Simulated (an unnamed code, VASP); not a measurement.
NaCaI2: VASP beside the unnamed code

The input INCAR:

```
ALGO = Normal
EDIFF = 1E-6
EDIFFG = -0.01
ENCUT = 600
GGA = PE
IBRION = 2
ISIF = 3
ISMEAR = 0
LASPH = True
LCHARG = False
LREAL = False
LWAVE = False
NELM = 100
NSW = 100
PREC = Accurate
SIGMA = 0.1
```

File KPOINTS:

```
k-points
0
Gamma
  12 12 6
```

File POSCAR:

```
NaCaI2
1.0
    4.0166594229      0.0000000000      0.0000000000
    0.0000000000      4.0166594229      0.0000000000
    0.0000000000      0.0000000000      8.0916844255
Na Ca I
1 1 2
Direct
    0.0000000000      0.0000000000      0.5000000000
    0.0000000000      0.0000000000      0.0000000000
    0.5000000000      0.5000000000      0.7655108643
    0.5000000000      0.5000000000      0.2344891357
```

Input for the unnamed code:

```yaml
crystal:
  lattice:
    - [4.0166594229, 0.0, 0.0]
    - [0.0, 4.0166594229, 0.0]
    - [0.0, 0.0, 8.0916844255]
  atoms:
    - { symbol: Na, position: [0.0, 0.0, 0.5] }
    - { symbol: Ca, position: [0.0, 0.0, 0.0] }
    - { symbol: I, position: [0.5, 0.5, 0.7655108643] }
    - { symbol: I, position: [0.5, 0.5, 0.2344891357] }
basis:
  ecutwfc: 420
kpoints:
  mp_grid: { grid: [12, 12, 6] }
hamiltonian:
  xc: pbe
scf:
  occupations: { method: gaussian, width: 0.1 }
output:
  forces: true
  stress: true
  eigenvalues: true
  write_density: true
  write_potential: true
  elf: true
  volumetric_format: npy
relax:
  adjacent_minimum: "off"
  f_tol: 0.01
  max_steps: 80
  cell: { stress_tol: 0.05 }
```

Alike in both runs: task relaxation of cell and atoms; functional PBE; k mesh 12 × 12 × 6; occupations gaussian, width 0.1 eV; no spin polarisation.

|  | VASP | unnamed code |
| --- | --- | --- |
| version | VASP 6.6.1 | unnamed code |
| potentials or method | VASP PAW PBE potentials, release 64 (Na_pv, Ca_sv, I) | scalar-relativistic, plane waves, PAW |
| plane-wave cutoff (eV) | 600 | 420 |
| valence electrons in the cell | 31 | 53 |

```csv
,VASP,unnamed code,unnamed code less VASP
"gap on the k mesh at the Fermi level, each at its own relaxed structure (eV)",none,none,-
relaxed volume (Å³/atom),32.49,32.43,-0.061
relaxed cell length with the largest relative difference (Å),4.008,4.005,-0.0027
```

A gap of «none» marks a metal or a gap that the smearing closes. The two sets of potentials don't hold the same shells in valence.

Caveats: an odd number of electrons without spin polarisation forces a metal; a magnetic or distorted state may lie lower. Spin-orbit coupling is left out, which matters for the levels of I.

Run times:

|  | VASP | unnamed code |
| --- | --- | --- |
| wall time | not given | 132 s |
| run on | 1 core | 1 thread |
| processor | Intel Xeon 6975P-C (Granite Rapids) | Arm Neoverse V1 |
| launch command | `mpirun -np 1 vasp_std > vasp.out` | `dft run input.yaml --threads 1 --pin off --max-ram 2048MiB --backend cpu --events-out ev --progress --plain --runs-dir out` |

Each run was timed once on a shared host, so it is rough. The unnamed code's time covers its whole relaxation, of 4 steps. The unnamed code was a development build. These times show the scale of the cost.
